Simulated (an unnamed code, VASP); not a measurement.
# Cross-check of SiSe2 between VASP and the unnamed code, part 2 of 2

Wanted: the spread between two codes on one cell, functional and k mesh. The cell is taken from a series of runs on this material, whose earlier steps may have relaxed, scaled, displaced or heated it; both programs get it as it stands.

VASP 6.6.1 and the unnamed code.

So far: The structure; the unnamed code: zone-centre phonons, PBE.

### Step 3. VASP: zone-centre phonons, PBE

Level of this step: PBE; plane waves and PAW (Si, Se) (VASP).

The same cell, functional, mesh and smearing now go to VASP, with its own data sets.

Lines of VASP's logs that name or quote its potential files are left out.

Contents of INCAR:

```
SYSTEM = SiSe2
PREC = Accurate
ENCUT = 500
EDIFF = 1E-08
NELM = 120
ISMEAR = 1
SIGMA = 0.2
LREAL = .FALSE.
ALGO = Normal
GGA = PE
NBANDS = 14
LORBIT = 11
LWAVE = .FALSE.
LCHARG = .FALSE.
ISIF = 2
IBRION = 8
LASPH = .TRUE.
GGA_COMPAT = .FALSE.
NELMDL = -8
KPAR = 2
```

Contents of POSCAR:

```
SiSe2
1.0
    3.4359137026      0.0000000000      0.0000000000
   -1.7179568513      3.0946120937      0.0000000000
    0.0000000000      0.0000000000     30.4600000000
Si Se
1 2
Direct
    0.3328359055      0.6656718110      0.3282994091
    0.6669153806      0.3338307612      0.3804330801
    0.6669153806      0.3338307612      0.2761657381
```

Contents of KPOINTS:

```
Automatic mesh
0
Gamma
15 15 1
0 0 0
```

The projector-augmented-wave data sets are Si and Se (PBE family, release 64).

Run with:

```console
> mpirun -np 2 vasp_std
```

Numbers of over 12 decimals in the logs are rounded to 6 here.

What it wrote:

```text
[banner, memory and clock lines left out]
running    2 mpi-ranks, on    1 nodes
 distrk:  each k-point on    1 cores,    2 groups
 distr:  one band on    1 cores,    1 groups

 POSCAR found type information on POSCAR SiSe
 POSCAR found :  2 types and       3 ions
 LDA part: xc-table for (Slater+PW92), standard interpolation
 POSCAR, INCAR and KPOINTS ok, starting setup
 FFT: planning ... GRIDC
 FFT: planning ... GRID_SOFT
 FFT: planning ... GRID
 WAVECAR not read
 entering main loop
       N       E                     dE             d eps       ncg     rms          rms(c)
DAV:   1     0.117936897786E+03    0.11794E+03   -0.44446E+03  1792   0.745E+02
DAV:   2     0.168118011699E+01   -0.11626E+03   -0.10892E+03  3120   0.131E+02
DAV:   3    -0.119568008954E+02   -0.13638E+02   -0.13335E+02  2374   0.587E+01
DAV:   4    -0.123239084088E+02   -0.36711E+00   -0.36472E+00  2404   0.115E+01
DAV:   5    -0.123312164022E+02   -0.73080E-02   -0.72999E-02  2284   0.164E+00
DAV:   6    -0.123314850451E+02   -0.26864E-03   -0.26862E-03  2484   0.323E-01
DAV:   7    -0.123314926247E+02   -0.75796E-05   -0.75792E-05  2418   0.499E-02
DAV:   8    -0.123314929656E+02   -0.34091E-06   -0.34098E-06  2690   0.992E-03    0.526E+00
DAV:   9    -0.121890465564E+02    0.14245E+00   -0.15369E-01  2128   0.221E+00    0.313E+00
DAV:  10    -0.121628333084E+02    0.26213E-01   -0.11830E-01  2302   0.194E+00    0.411E-01
DAV:  11    -0.121627024251E+02    0.13088E-03   -0.91020E-03  2254   0.583E-01    0.294E-01
DAV:  12    -0.121627157810E+02   -0.13356E-04   -0.79540E-04  2536   0.183E-01    0.107E-01
DAV:  13    -0.121627660161E+02   -0.50235E-04   -0.16728E-04  2412   0.802E-02    0.346E-02
DAV:  14    -0.121628060016E+02   -0.39985E-04   -0.52780E-05  2266   0.437E-02    0.149E-02
[...]
DAV:  21    -0.121629340697E+02   -0.17089E-05   -0.17662E-08  2248   0.426E-04    0.289E-04
DAV:  22    -0.121629358574E+02   -0.17878E-05   -0.21499E-08  2170   0.468E-04    0.128E-04
DAV:  23    -0.121629361904E+02   -0.33295E-06   -0.78462E-09  2048   0.249E-04    0.126E-04
DAV:  24    -0.121629365545E+02   -0.36411E-06   -0.61353E-10  1760   0.155E-04    0.712E-05
DAV:  25    -0.121629367217E+02   -0.16718E-06    0.24426E-10  1730   0.943E-05    0.595E-05
DAV:  26    -0.121629368278E+02   -0.10610E-06    0.56327E-10  1694   0.657E-05    0.910E-06
DAV:  27    -0.121629368590E+02   -0.31223E-07    0.99223E-10  1736   0.385E-05    0.526E-06
DAV:  28    -0.121629368646E+02   -0.55921E-08    0.11658E-09  1532   0.192E-05
   1 F= -.12162937E+02 E0= -.12163010E+02  d E =0.220836E-03
 Linear response reoptimize wavefunctions to high precision
DAV:   1    -0.121629368673E+02   -0.27295E-08    0.11828E-09  1574   0.117E-05
DAV:   2    -0.121629368673E+02    0.48203E-10    0.11996E-09  1676   0.533E-06
DAV:   3    -0.121629368673E+02   -0.17735E-10    0.11972E-09  1598   0.224E-06
 Linear response DOF=           6
 Linear response progress:
  Degree of freedom:   1/  6
       N       E                     dE             d eps       ncg     rms          rms(c)
RMM:   1    -0.159648031871E-01   -0.15965E-01    0.59119E-03  7467   0.796E-01
RMM:   2    -0.143330550792E-01    0.16317E-02   -0.10476E-03  5098   0.194E-01    0.680E-02
RMM:   3    -0.142927877185E-01    0.40267E-04   -0.37694E-05  5148   0.377E-02    0.401E-02
RMM:   4    -0.142604001312E-01    0.32388E-04   -0.18783E-05  5064   0.296E-02    0.424E-03
RMM:   5    -0.142436044169E-01    0.16796E-04   -0.73940E-07  5444   0.549E-03    0.173E-03
RMM:   6    -0.142346234459E-01    0.89810E-05   -0.14648E-07  5514   0.211E-03    0.529E-04
RMM:   7    -0.142352821011E-01   -0.65866E-06   -0.19797E-08  5485   0.719E-04    0.110E-04
RMM:   8    -0.142352139888E-01    0.68112E-07   -0.10855E-09  5692   0.146E-04    0.320E-05
RMM:   9    -0.142353392616E-01   -0.12527E-06   -0.14651E-09  5591   0.629E-05    0.606E-06
RMM:  10    -0.142353167980E-01    0.22464E-07   -0.17516E-09  5774   0.124E-05    0.359E-06
RMM:  11    -0.142353153526E-01    0.14453E-08   -0.25081E-09  5585   0.784E-06    0.694E-07
 first order change of Fermi-energy   0.53607E-04
 force on displaced ion       1 direction 1 :  -3.514  -0.000   0.000
 Linear response progress:
  Degree of freedom:   2/  6
       N       E                     dE             d eps       ncg     rms          rms(c)
RMM:   1    -0.164164535132E-01   -0.16416E-01    0.38986E-03  4215   0.796E-01
RMM:   2    -0.146163645715E-01    0.18001E-02   -0.10777E-03  2928   0.196E-01    0.680E-02
RMM:   3    -0.145778769259E-01    0.38488E-04   -0.38984E-05  2908   0.383E-02    0.402E-02
RMM:   4    -0.145456648517E-01    0.32212E-04   -0.19087E-05  2950   0.300E-02    0.438E-03
RMM:   5    -0.145272858577E-01    0.18379E-04   -0.81922E-07  3151   0.553E-03    0.175E-03
RMM:   6    -0.145177253428E-01    0.95605E-05   -0.16705E-07  3120   0.212E-03    0.548E-04
RMM:   7    -0.145180974618E-01   -0.37212E-06   -0.18235E-08  3146   0.718E-04    0.149E-04
RMM:   8    -0.145181951369E-01   -0.97675E-07   -0.22581E-09  3233   0.180E-04    0.378E-05
RMM:   9    -0.145183261694E-01   -0.13103E-06   -0.56452E-10  3186   0.822E-05    0.133E-05
RMM:  10    -0.145183084657E-01    0.17704E-07   -0.25863E-10  3266   0.241E-05    0.843E-06
RMM:  11    -0.145182942470E-01    0.14219E-07   -0.11431E-10  3227   0.431E-05    0.553E-06
RMM:  12    -0.145182987603E-01   -0.45133E-08    0.31666E-10  3395   0.173E-05    0.281E-06
 first order change of Fermi-energy  -0.40156E-01
 force on displaced ion       1 direction 2 :   0.000  -2.545   0.000
 Linear response progress:
  Degree of freedom:   3/  6
       N       E                     dE             d eps       ncg     rms          rms(c)
RMM:   1    -0.335624528499E-01   -0.33562E-01    0.67101E-02  4630   0.102E+00
RMM:   2    -0.318275366275E-01    0.17349E-02   -0.21258E-03  2951   0.304E-01    0.116E-01
RMM:   3    -0.313600184587E-01    0.46752E-03   -0.51412E-04  3232   0.840E-02    0.787E-02
RMM:   4    -0.311557792904E-01    0.20424E-03   -0.99758E-05  3013   0.480E-02    0.430E-02
RMM:   5    -0.310463737943E-01    0.10941E-03   -0.57499E-05  3158   0.416E-02    0.914E-03
RMM:   6    -0.310656148478E-01   -0.19241E-04   -0.17766E-06  3166   0.869E-03    0.407E-03
RMM:   7    -0.310833923701E-01   -0.17778E-04   -0.54556E-07  3143   0.414E-03    0.595E-04
RMM:   8    -0.310834618535E-01   -0.69483E-07   -0.82111E-09  3248   0.112E-03    0.318E-04
RMM:   9    -0.310831272656E-01    0.33459E-06   -0.60863E-08  3273   0.729E-04    0.105E-04
RMM:  10    -0.310834170412E-01   -0.28978E-06   -0.80374E-08  3267   0.334E-04    0.682E-05
RMM:  11    -0.310833651629E-01    0.51878E-07   -0.62612E-08  3383   0.366E-04    0.460E-05
RMM:  12    -0.310832608533E-01    0.10431E-06    0.28228E-08  3418   0.124E-04    0.142E-05
RMM:  13    -0.310833154053E-01   -0.54552E-07   -0.28579E-08  3422   0.687E-05    0.185E-05
RMM:  14    -0.310832869971E-01    0.28408E-07    0.79487E-09  3380   0.300E-05    0.945E-06
RMM:  15    -0.310832938414E-01   -0.68443E-08   -0.29768E-09  3405   0.196E-05    0.258E-06
 first order change of Fermi-energy  -0.13059E-04
 force on displaced ion       1 direction 3 :  -0.000   0.000 -10.878
 Linear response progress:
  Degree of freedom:   4/  6
       N       E                     dE             d eps       ncg     rms          rms(c)
RMM:   1    -0.737031071336E-01   -0.73703E-01    0.51885E-02  7412   0.157E+00
RMM:   2    -0.738984705600E-01   -0.19536E-03   -0.24311E-03  5056   0.293E-01    0.996E-02
RMM:   3    -0.741585839381E-01   -0.26011E-03   -0.12209E-04  5185   0.628E-02    0.550E-02
RMM:   4    -0.745967400170E-01   -0.43816E-03   -0.66824E-05  5201   0.457E-02    0.721E-03
RMM:   5    -0.745794080696E-01    0.17332E-04   -0.29418E-06  5501   0.974E-03    0.239E-03
RMM:   6    -0.745802682569E-01   -0.86019E-06   -0.86418E-08  5676   0.194E-03    0.111E-03
RMM:   7    -0.745883753637E-01   -0.81071E-05   -0.30670E-08  5334   0.957E-04    0.231E-04
RMM:   8    -0.745899789236E-01   -0.16036E-05   -0.14403E-09  5752   0.287E-04    0.745E-05
RMM:   9    -0.745902262847E-01   -0.24736E-06    0.52470E-09  5729   0.919E-05    0.320E-05
RMM:  10    -0.745901531100E-01    0.73175E-07   -0.46918E-09  5595   0.628E-05    0.896E-06
RMM:  11    -0.745902550458E-01   -0.10194E-06   -0.13807E-08  5963   0.136E-05    0.410E-06
RMM:  12    -0.745902689595E-01   -0.13914E-07    0.76409E-09  5398   0.794E-06    0.508E-07
RMM:  13    -0.745902679282E-01    0.10313E-08    0.50268E-10  4472   0.175E-06    0.250E-07
 first order change of Fermi-energy  -0.11759E-03
 force on displaced ion       2 direction 1 :   0.973  -0.000   0.001
 Linear response progress:
  Degree of freedom:   5/  6
       N       E                     dE             d eps       ncg     rms          rms(c)
RMM:   1    -0.749371593421E-01   -0.74937E-01    0.52796E-02  4188   0.158E+00
RMM:   2    -0.750976787527E-01   -0.16052E-03   -0.25106E-03  2866   0.296E-01    0.102E-01
RMM:   3    -0.753507057055E-01   -0.25303E-03   -0.13286E-04  2984   0.647E-02    0.561E-02
RMM:   4    -0.757754466770E-01   -0.42474E-03   -0.70129E-05  3004   0.462E-02    0.910E-03
RMM:   5    -0.757852503429E-01   -0.98037E-05   -0.31589E-06  3194   0.912E-03    0.514E-03
RMM:   6    -0.757734180028E-01    0.11832E-04   -0.75965E-07  3042   0.492E-03    0.131E-03
RMM:   7    -0.757822427865E-01   -0.88248E-05   -0.14176E-08  3261   0.127E-03    0.386E-04
RMM:   8    -0.757860865011E-01   -0.38437E-05   -0.80386E-09  3023   0.491E-04    0.878E-05
RMM:   9    -0.757864559770E-01   -0.36948E-06   -0.36345E-09  3271   0.179E-04    0.366E-05
RMM:  10    -0.757864323497E-01    0.23627E-07    0.51411E-09  3297   0.686E-05    0.109E-05
RMM:  11    -0.757865631391E-01   -0.13079E-06   -0.18838E-08  3346   0.293E-05    0.727E-06
RMM:  12    -0.757865713583E-01   -0.82192E-08    0.20282E-08  3383   0.398E-05    0.497E-06
 first order change of Fermi-energy   0.19931E-01
 force on displaced ion       2 direction 2 :  -0.000   1.512   0.209
 Linear response progress:
  Degree of freedom:   6/  6
       N       E                     dE             d eps       ncg     rms          rms(c)
RMM:   1    -0.123731591531E+00   -0.12373E+00    0.60347E-02  4003   0.158E+00
RMM:   2    -0.121613612989E+00    0.21180E-02   -0.31713E-03  2926   0.329E-01    0.108E-01
RMM:   3    -0.121389913353E+00    0.22370E-03   -0.24120E-04  3197   0.783E-02    0.590E-02
RMM:   4    -0.121316476078E+00    0.73437E-04   -0.73631E-05  3062   0.390E-02    0.342E-02
RMM:   5    -0.121313517567E+00    0.29585E-05   -0.22990E-05  3227   0.252E-02    0.747E-03
RMM:   6    -0.121335167425E+00   -0.21650E-04   -0.79364E-07  3210   0.488E-03    0.228E-03
RMM:   7    -0.121342537138E+00   -0.73697E-05   -0.24235E-07  3225   0.233E-03    0.729E-04
RMM:   8    -0.121343122402E+00   -0.58526E-06   -0.62865E-08  3205   0.978E-04    0.387E-04
RMM:   9    -0.121346736467E+00   -0.36141E-05   -0.13037E-07  3276   0.112E-03    0.215E-04
RMM:  10    -0.121350557283E+00   -0.38208E-05   -0.13538E-07  3331   0.864E-04    0.964E-05
RMM:  11    -0.121351133512E+00   -0.57623E-06   -0.61359E-08  3413   0.401E-04    0.577E-05
RMM:  12    -0.121351191037E+00   -0.57525E-07   -0.24836E-07  3484   0.304E-04    0.285E-05
RMM:  13    -0.121351332148E+00   -0.14111E-06   -0.40278E-07  3479   0.145E-04    0.145E-05
RMM:  14    -0.121351410082E+00   -0.77934E-07   -0.94758E-08  3512   0.992E-05    0.853E-06
RMM:  15    -0.121351418674E+00   -0.85916E-08   -0.18059E-07  3509   0.622E-05    0.432E-06
RMM:  16    -0.121351449407E+00   -0.30733E-07   -0.10516E-07  3466   0.270E-05    0.350E-06
RMM:  17    -0.121351459292E+00   -0.98853E-08   -0.35459E-08  3327   0.178E-05    0.150E-06
 first order change of Fermi-energy   0.38315E+00
 force on displaced ion       2 direction 3 :   0.000   0.204 -10.016
 Linear response finished
```

Hardware: 2 MPI ranks of AMD EPYC 9R45 (Zen 5), shared host.

From OUTCAR (step 3):

```text
ion  position               nearest neighbor table
   1  0.333  0.666  0.328-   2 2.55   3 2.55   2 2.55   3 2.55   2 2.61   3 2.61
   2  0.667  0.334  0.380-   1 2.55   1 2.55   1 2.61
   3  0.667  0.334  0.276-   1 2.55   1 2.55   1 2.61

  LATTYP: Found a base centered orthorhombic cell.
 ALAT       =     3.4359137026
 B/A-ratio  =     1.8013328399
 C/A-ratio  =     8.8651819098

 Subroutine GETGRP returns: Found  4 space group operations
 (whereof  2 operations were pure point group operations)

The static configuration has the point symmetry C_1h.
 The point group associated with its full space group is C_2v.

 Found     64 irreducible k-points:

   k-points           NKPTS =     64   k-points in BZ     NKDIM =     64   number of bands    NBANDS=     14

   dimension x,y,z NGX =    28 NGY =   28 NGZ =  224
   dimension x,y,z NGXF=    56 NGYF=   56 NGZF=  448

   ENCUT  =  500.0 eV  36.75 Ry    6.06 a.u.   6.26  6.45 55.54*2*pi/ulx,y,z

   NELECT =      16.0000    total number of electrons

 k-points in reciprocal lattice and weights: Automatic mesh
   0.00000000  0.00000000  0.00000000       0.004
   0.06666667 -0.00000000  0.00000000       0.018
   0.13333333  0.00000000  0.00000000       0.018
   0.20000000  0.00000000  0.00000000       0.018
   0.26666667  0.00000000  0.00000000       0.018
   0.33333333  0.00000000  0.00000000       0.018
   0.40000000  0.00000000  0.00000000       0.018
   0.46666667  0.00000000  0.00000000       0.018
   0.00000000  0.06666667  0.00000000       0.009
[...]
0.00000000  0.46666667  0.00000000       0.009
   0.06666667  0.46666667  0.00000000       0.009

 average (electrostatic) potential at core
       1 -94.0716       2 -61.6144       3 -61.6144

  Total       -0.6061757     -2.0306739      0.0552696      0.0000000      0.0000000      0.0000000
  in kB       -2.9986841    -10.0455198      0.2734125      0.0000000      0.0000000      0.0000000
  external PRESSURE =      -4.2569305 kB  Pullay stress =       0.0000000 kB

  energy-cutoff  :      500.00
  volume of cell :      323.88
      direct lattice vectors                 reciprocal lattice vectors
     3.435913703  0.000000000  0.000000000     0.291043398  0.161571139  0.000000000
    -1.717956851  3.094612094  0.000000000     0.000000000  0.323142278  0.000000000
     0.000000000  0.000000000 30.460000000     0.000000000  0.000000000  0.032829941

 POSITION                                       TOTAL-FORCE (eV/Angst)
 -----------------------------------------------------------------------------------
     -0.00000      2.06000     10.00000        -0.000000      0.001750      0.000000
      1.71796      1.03308     11.58799         0.000000     -0.000875      0.018885
      1.71796      1.03308      8.41201         0.000000     -0.000875     -0.018885
 -----------------------------------------------------------------------------------
    total drift:                               -0.000000      0.000233     -0.000004

 Eigenvectors and eigenvalues of the dynamical matrix
 ----------------------------------------------------

   1 f  =   10.558897 THz    66.343508 2PiTHz  352.206899 cm-1    43.668070 meV
             X         Y         Z           dx          dy          dz
     -0.000000  2.059996 10.000000     0.000000   -0.000000    0.921430
      1.717957  1.033077 11.587992    -0.000000    0.004767   -0.274701
      1.717957  1.033077  8.412008    -0.000000   -0.004767   -0.274701

   2 f  =    6.743981 THz    42.373681 2PiTHz  224.954984 cm-1    27.890851 meV
             X         Y         Z           dx          dy          dz
     -0.000000  2.059996 10.000000     0.000000   -0.114301   -0.000000
      1.717957  1.033077 11.587992    -0.000000    0.034226   -0.701638
      1.717957  1.033077  8.412008    -0.000000    0.034226    0.701638

   3 f  =    6.001553 THz    37.708868 2PiTHz  200.190249 cm-1    24.820416 meV
             X         Y         Z           dx          dy          dz
     -0.000000  2.059996 10.000000     0.921379    0.000000    0.000000
      1.717957  1.033077 11.587992    -0.274828   -0.000000    0.000000
      1.717957  1.033077  8.412008    -0.274828   -0.000000   -0.000000

   4 f  =    5.077258 THz    31.901352 2PiTHz  169.359094 cm-1    20.997842 meV
             X         Y         Z           dx          dy          dz
     -0.000000  2.059996 10.000000     0.000000   -0.914415    0.000000
      1.717957  1.033077 11.587992    -0.000000    0.272432    0.087771
      1.717957  1.033077  8.412008     0.000000    0.272432   -0.087771

   5 f/i=    0.000591 THz     0.003715 2PiTHz    0.019723 cm-1     0.002445 meV
             X         Y         Z           dx          dy          dz
     -0.000000  2.059996 10.000000     0.388666    0.000000    0.000000
      1.717957  1.033077 11.587992     0.651513    0.000000    0.000000
      1.717957  1.033077  8.412008     0.651513    0.000000    0.000000

   6 f/i=    0.000911 THz     0.005724 2PiTHz    0.030388 cm-1     0.003768 meV
             X         Y         Z           dx          dy          dz
     -0.000000  2.059996 10.000000    -0.000000   -0.000000    0.388495
      1.717957  1.033077 11.587992    -0.000000    0.000020    0.651564
      1.717957  1.033077  8.412008    -0.000000   -0.000020    0.651564

   7 f/i=    0.002038 THz     0.012808 2PiTHz    0.067993 cm-1     0.008430 meV
             X         Y         Z           dx          dy          dz
     -0.000000  2.059996 10.000000     0.000000   -0.388306   -0.000000
      1.717957  1.033077 11.587992     0.000000   -0.651621   -0.000158
      1.717957  1.033077  8.412008     0.000000   -0.651621    0.000158

   8 f/i=    3.385840 THz    21.273859 2PiTHz  112.939462 cm-1    14.002702 meV
             X         Y         Z           dx          dy          dz
     -0.000000  2.059996 10.000000     0.000000   -0.000000   -0.000000
      1.717957  1.033077 11.587992    -0.707107   -0.000000    0.000000
      1.717957  1.033077  8.412008     0.707107   -0.000000   -0.000000

   9 f/i=    3.646654 THz    22.912603 2PiTHz  121.639286 cm-1    15.081343 meV
             X         Y         Z           dx          dy          dz
     -0.000000  2.059996 10.000000     0.000000   -0.000000   -0.006223
      1.717957  1.033077 11.587992     0.000000    0.707091    0.001833
      1.717957  1.033077  8.412008    -0.000000   -0.707091    0.001833

 ELASTIC MODULI CONTR FROM IONIC RELAXATION (kBar)
 Direction    XX          YY          ZZ          XY          YZ          ZX
 --------------------------------------------------------------------------------
 XX          -1.3045     -1.8750    -19.0195     -0.0000     -0.0000     -0.0000
 YY          -1.8750     -4.2430    -15.7544     -0.0000      0.0000     -0.0000
 ZZ         -19.0195    -15.7544   -364.0081     -0.0000     -0.0000     -0.0000
 XY          -0.0000     -0.0000     -0.0000     -0.5856      0.0000      0.0000
 YZ          -0.0000      0.0000     -0.0000      0.0000     -0.0309      0.0000
 ZX          -0.0000     -0.0000     -0.0000      0.0000      0.0000     -0.0000
 --------------------------------------------------------------------------------
```

### Step 4. Side by side

Known differences besides the potentials themselves: the unnamed code cuts the interaction across the vacuum, VASP repeats the sheet without a dipole correction; the data sets hold 36 valence electrons in the unnamed code (on its PAW soft_1 files) and 16 in VASP; the cutoff is 420 eV in the unnamed code and 500 eV in VASP. Total energies have different zeros and are not compared.

Compared:

```
                                              quantity  unnamed   VASP  difference
optical mode 1 (imaginary, printed as negative) (cm⁻¹)  -121.5  -121.6        +0.1
optical mode 2 (imaginary, printed as negative) (cm⁻¹)  -112.9  -112.9         0.0
                                 optical mode 3 (cm⁻¹)   168.3   169.4     -0.64 %
                                 optical mode 4 (cm⁻¹)   199.3   200.2     -0.46 %
                                 optical mode 5 (cm⁻¹)   224.3   225.0     -0.28 %
                                 optical mode 6 (cm⁻¹)   352.5   352.2     +0.07 %
```

Modes are paired by rising frequency, not by their patterns, so a pair may set unlike modes beside each other; they are those without the splitting of longitudinal modes. Where the cell holds vacuum, a pressure given here is an average over it and none of the material.

### Step 5. Results

```yaml
r_m_s_difference_of_the_optical_zone_centre_modes_each_program_s_sorted_by_frequency_zone_centre_phonons_pbe: 0.65 cm⁻¹
difference_in_optical_mode_3_zone_centre_phonons_pbe: -0.6 %
```

What this shows: The r.m.s. difference of the optical zone-centre modes, each program's sorted by frequency is 0.65 cm⁻¹ (zone-centre phonons, PBE). The data sets hold unlike numbers of valence electrons (36 in the unnamed code and 16 in VASP), so part of the differences may come from the potentials. Among the rows given in per cent, the largest difference of the zone-centre phonons, PBE pair is in optical mode 3, -0.6 %. Such differences can come from data sets, numerical settings and the points named under the comparisons, not from the functional's error against experiment.

[Lines on the potential files, build, host, timing and source positions are cut from VASP's logs without a mark.]

[Logs are printed without paths, hosts, clocks, repeated set-up lines and the standing remarks that a program may print on its own settings, such as how far it seeks lower states.]

[Hosts, paths, dates, database ids (printed as entryN), source tags and the programs' standing remarks are cut or masked in the printed files.]

[VASP runs that did not converge can be left out without a line of their own.]
